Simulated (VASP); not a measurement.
Consider the following.

```xyz
8
Lattice="4.6822 0.0000 0.0000 0.0000 4.6822 0.0000 0.0000 0.0000 4.6822" Properties=species:S:1:pos:R:3 pbc="T T T"
Si     0.7397     1.6014     3.0808
Si     1.6014     3.0808     0.7397
Si     3.0808     0.7397     1.6014
Si     3.9425     3.9425     3.9425
Rh     3.9649     3.0584     1.6238
Rh     3.0584     1.6238     3.9649
Rh     1.6238     3.9649     3.0584
Rh     0.7173     0.7173     0.7173
```

All values below come from r2SCAN meta-GGA, VASP's PBE PAW potentials (set 64) (plane waves; VASP). Run with 400 eV cut-off, 7×7×7 Γ-centred mesh, tetrahedra with Blöchl corrections, potentials Si Rh_pv.

**Question.** Give the energies of bands 29 to 42 at the high-symmetry points, in eV from the Fermi level.

**Answer.** 
```
band      Γ      X      M      R     X1
----  -----  -----  -----  -----  -----
29    -2.96  -2.99  -2.91  -2.37  -2.99
30    -2.96  -2.99  -2.91  -2.37  -2.99
31    -2.96  -2.86  -2.83  -2.37  -2.86
32    -1.53  -2.86  -2.83  -2.37  -2.86
33    -1.53  -1.94  -2.26  -2.07  -1.94
34    -1.50  -1.94  -2.26  -2.07  -1.94
35    -1.50  -1.16  -1.80  -2.07  -1.16
36    -1.50  -1.16  -1.80  -2.07  -1.16
37     0.07  -0.73  -0.01  -0.48  -0.73
38     0.07  -0.73  -0.01  -0.48  -0.73
39     0.07   1.59   0.73  -0.48   1.59
40     2.58   1.59   0.73  -0.48   1.59
41     2.58   1.99   2.52   4.62   1.99
42     2.58   1.99   2.52   4.62   1.99
```

It has no gap at this level: it comes out as a metal or semimetal.

The structure comes from a computed database's SiRh entry (P2_13); how it stands against other phases isn't given here. It was relaxed first.
